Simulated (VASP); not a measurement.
A 79-atom supercell of Al$_{2}$O$_{3}$ (corundum) holds Al vacancy in charge state +0. It is relaxed twice, with the total moment held at 1 and at 3 μB. Computed with PBE GGA, VASP's PBE PAW potentials (set 64) (plane waves; VASP 6.6.1). Numerical set-up: PREC = Normal, LREAL = Auto, ISYM = 0, EDIFF = 1E-5, 400 eV cut-off, 1×1×1 Γ-centred mesh, Gaussian smearing of 0.050 eV, potentials Al O.

The supercell is sampled at Γ alone, which is coarse: total energies, pressure and levels can be off, energies of defects by several tenths of an eV.

Question: Which spin state lies lower, and by how much?

Answer: The state with 3 μB lies lower, by 0.06 eV.

The cell is a supercell with a defect, built from Al2O3 (corundum).
